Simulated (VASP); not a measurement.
Wanted: the native input for a VASP 6.6.1 run.

```yaml
Task: density of states
Functional: PBE
Potentials_or_basis: VASP PAW PBE potentials, release 64 (Li_sv, Au)
Cutoff: 520 eV
k_mesh: 5 × 5 × 5, shifted
Occupations: fermi-dirac, width 0.1 eV
Spin: no spin polarisation
Dipole_correction: no
k_mesh_for_the_DOS: 8 × 8 × 8
Occupations_for_the_DOS: tetrahedron
Further_INCAR_settings: ALGO = Fast; EDIFF = 1e-06
```

The system is Li2Au (a cell with a defect).

```
Li Au
1.0
    -0.01144    3.10911    3.16684
     3.13150    0.01524    3.14017
     3.13957    3.09052    0.00716
Li Au
2 1
Direct
  0.23425 0.23799 0.23137
  0.59699 0.46462 0.45447
  0.79656 0.61802 0.74197
```

The cell was built by a generator and needn't be a form met in nature.

One way to write it, as run:

POSCAR

```
Li2Au
1.0
   -0.0114360000      3.1091130000      3.1668430000
    3.1314950000      0.0152350000      3.1401720000
    3.1395690000      3.0905160000      0.0071610000
Li Au
2 1
Direct
    0.2342480000      0.2379850000      0.2313680000
    0.5969890000      0.4646190000      0.4544740000
    0.7965620000      0.6180170000      0.7419690000
```

INCAR.step1

```
SYSTEM = Li2Au
PREC = Accurate
ENCUT = 520
EDIFF = 1E-6
ISMEAR = -1
SIGMA = 0.1
LREAL = .FALSE.
LASPH = .TRUE.
NELM = 100
ALGO = Fast
ISIF = 2
LWAVE = .FALSE.
LCHARG = .TRUE.
LMAXMIX = 4
GGA = PE
NBANDS = 16
```

KPOINTS.step1

```
Automatic mesh
0
Gamma
  5 5 5
  0.5 0.5 0
```

INCAR.step2

```
SYSTEM = Li2Au
PREC = Accurate
ENCUT = 520
EDIFF = 1E-6
ISMEAR = -5
SIGMA = 0.1
LREAL = .FALSE.
LASPH = .TRUE.
NELM = 100
ALGO = Fast
ISIF = 2
LWAVE = .FALSE.
LCHARG = .FALSE.
LMAXMIX = 4
GGA = PE
LORBIT = 11
NEDOS = 1001
ICHARG = 11
```

KPOINTS.step2

```
regular mesh
0
G
  8 8 8
  0 0 0
```

Potentials or basis: VASP PAW PBE potentials, release 64 (Li_sv, Au).

Run with:

```bash
$ cat potpaw_PBE.64/Li_sv/POTCAR potpaw_PBE.64/Au/POTCAR > POTCAR
$ cp INCAR.step1 INCAR
$ cp KPOINTS.step1 KPOINTS
$ mpirun -np 1 vasp_std > vasp.out
$ cp INCAR.step2 INCAR
$ cp KPOINTS.step2 KPOINTS
$ mpirun -np 1 vasp_std > vasp.out
```

It gave:

The valence electrons inside the program's atomic spheres are Li 2.06, 2.10; Au 9.65.

Wall time 4 min on 1 thread of AMD EPYC 7R13 Processor (Zen 3) (shared host), peak memory 0.31 GiB.
